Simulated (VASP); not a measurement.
These are PBE GGA, VASP's PBE PAW potentials (set 64) (plane waves; VASP) values and carry that method's errors.

Input for VASP

INCAR:
```
SYSTEM = AlAs(110) slab
PREC = Normal; ENCUT = 400; LREAL = .False.
LASPH = .True.
EDIFF = 1E-6; NELM = 100; NELMIN = 4
ALGO = Normal; LMAXMIX = 4
ISMEAR = 0; SIGMA = 0.05
GGA = PE
LWAVE = .False.; LCHARG = .False.; LORBIT = 11
LVHAR = .True.
DIPOL = 0.5 0.5 0.5
LDIPOL = .True.; IDIPOL = 3
```

### KPOINTS
```
kpoints
0
Gamma
4 5 1
```

File POSCAR:
```
AlAs(110) slab
1
    5.7324215054     0.0000000000     0.0000000000
    0.0000000000     4.0534337327     0.0000000000
    0.0000000000     0.0000000000    27.3522319955
Al As
6 6
Direct
  0.9401493820   0.0000000000   0.6672278882
  0.5213338685   0.5000000000   0.6153482377
  0.0170918564   0.0000000000   0.5355671590
  0.5170918564   0.5000000000   0.4644328410
  0.0213338685   0.0000000000   0.3846517623
  0.4401493820   0.5000000000   0.3327721118
  0.2697421594   0.0000000000   0.6102956739
  0.7373722817   0.5000000000   0.6941918622
  0.2643104520   0.0000000000   0.4611871813
  0.7643104520   0.5000000000   0.5388128187
  0.2373722817   0.0000000000   0.3058081378
  0.7697421594   0.5000000000   0.3897043261
```

POTCAR, in this order: Al As (PBE.64 set). Program: vasp_std. Read from the step before: WAVECAR.

The run wrote:

### OSZICAR
```
       N       E                     dE             d eps       ncg     rms          rms(c)
DAV:   1    -0.542374431891E+02   -0.54237E+02   -0.62247E-05   697   0.483E-02    0.739E-03
DAV:   2    -0.542374318613E+02    0.11328E-04   -0.17977E-05   563   0.294E-02    0.231E-03
DAV:   3    -0.542374310040E+02    0.85721E-06   -0.17049E-05   645   0.172E-02    0.199E-03
DAV:   4    -0.542374311912E+02   -0.18712E-06   -0.29326E-06   529   0.849E-03
   1 F= -.54237431E+02 E0= -.54237431E+02  d E =-.619035E-15
```

### OUTCAR
```
------------------------ aborting loop because EDIFF is reached ----------------------------------------
  FORCE on cell =-STRESS in cart. coord.  units (eV):
  Direction    XX          YY          ZZ          XY          YZ          ZX
  --------------------------------------------------------------------------------------
  Total       -1.4247695     -2.4668612     -0.4272754      0.0000000      0.0000000      0.0000000
  in kB       -3.5917097     -6.2187246     -1.0771211      0.0000000      0.0000000      0.0000000
  external PRESSURE =      -3.6291851 kB  Pullay stress =       0.0000000 kB
  volume of cell :      635.56
      direct lattice vectors                 reciprocal lattice vectors
     5.732421505  0.000000000  0.000000000     0.174446349  0.000000000  0.000000000
     0.000000000  4.053433733  0.000000000     0.000000000  0.246704416  0.000000000
     0.000000000  0.000000000 27.352231995     0.000000000  0.000000000  0.036560088
 POSITION                                       TOTAL-FORCE (eV/Angst)
 -----------------------------------------------------------------------------------
      5.38933      0.00000     18.25017        -0.000950      0.000000     -0.010531
      2.98851      2.02672     16.83115        -0.013231      0.000000     -0.012498
      0.09798      0.00000     14.64896         0.000874      0.000000      0.010631
      2.96419      2.02672     12.70327         0.000874      0.000000     -0.010631
      0.12229      0.00000     10.52108        -0.013231      0.000000      0.012498
      2.52312      2.02672      9.10206        -0.000950      0.000000      0.010531
      1.54628      0.00000     16.69295         0.009747      0.000000     -0.000021
      4.22693      2.02672     18.98770         0.008147      0.000000     -0.022035
      1.51514      0.00000     12.61450        -0.004587      0.000000      0.002378
      4.38135      2.02672     14.73773        -0.004587      0.000000     -0.002378
      1.36072      0.00000      8.36454         0.008147      0.000000      0.022035
      4.41249      2.02672     10.65928         0.009747      0.000000      0.000021
 -----------------------------------------------------------------------------------
    total drift:                               -0.000081     -0.000000     -0.000004
  FREE ENERGIE OF THE ION-ELECTRON SYSTEM (eV)
  ---------------------------------------------------
  free  energy   TOTEN  =       -54.2374311912 eV

  energy  without entropy=      -54.2374311912  energy(sigma->0) =      -54.23743119

 total charge

# of ion       s       p       d       tot
------------------------------------------
    1        0.441   0.318   0.000   0.759
    2        0.401   0.351   0.000   0.751
    3        0.404   0.353   0.000   0.756
    4        0.404   0.353   0.000   0.756
    5        0.401   0.351   0.000   0.751
    6        0.441   0.318   0.000   0.759
    7        1.198   1.647   0.024   2.869
    8        1.244   1.540   0.023   2.807
    9        1.197   1.643   0.023   2.863
   10        1.197   1.643   0.023   2.863
   11        1.244   1.540   0.023   2.807
   12        1.198   1.647   0.024   2.869
--------------------------------------------------
tot          9.768  11.704   0.139  21.612
```
(Selected blocks of OUTCAR.)

File OUTCAR:
```
 val. band max:       -1.3485799106   @ k =   0.0000   0.0000   0.0000

 cond. band min:      -0.2177039841   @ k =   0.0000   0.4000   0.0000


 Fermi energy:        -1.0818659261

 k-point     1 :       0.0000    0.0000    0.0000
  band No.  band energies     occupation
      1     -12.8463      2.00000
      2     -12.4594      2.00000
      3     -11.8122      2.00000
      4     -11.3248      2.00000
      5     -11.0950      2.00000
      6     -11.0851      2.00000
      7      -6.5482      2.00000
      8      -6.2150      2.00000
      9      -5.4771      2.00000
     10      -5.1362      2.00000
     11      -4.2634      2.00000
     12      -4.1571      2.00000
     13      -3.9877      2.00000
     14      -3.3478      2.00000
     15      -3.2920      2.00000
     16      -2.9612      2.00000
     17      -2.8227      2.00000
     18      -2.5157      2.00000
     19      -2.3965      2.00000
     20      -1.9015      2.00000
     21      -1.7125      2.00000
     22      -1.6221      2.00000
     23      -1.5328      2.00000
     24      -1.3486      2.00000
     25       0.2673      0.00000
     26       0.4258      0.00000
     27       0.7589      0.00000
     28       0.8767      0.00000
     29       1.5027      0.00000
     30       1.7823      0.00000
     31       1.8226      0.00000

 k-point     2 :       0.2500    0.0000    0.0000
  band No.  band energies     occupation
      1     -12.6584      2.00000
      2     -12.3008      2.00000
      3     -11.7450      2.00000
      4     -11.4832      2.00000
      5     -11.3272      2.00000
      6     -11.3077      2.00000
      7      -6.4261      2.00000
      8      -6.1464      2.00000
      9      -6.0059      2.00000
     10      -5.1353      2.00000
     11      -4.4347      2.00000
     12      -3.8158      2.00000
     13      -3.4552      2.00000
     14      -3.3152      2.00000
     15      -3.0908      2.00000
     16      -2.7928      2.00000
     17      -2.5113      2.00000
...
```

The cell is a thin slab with vacuum, built from AlAs (zinc blende): (110) face.
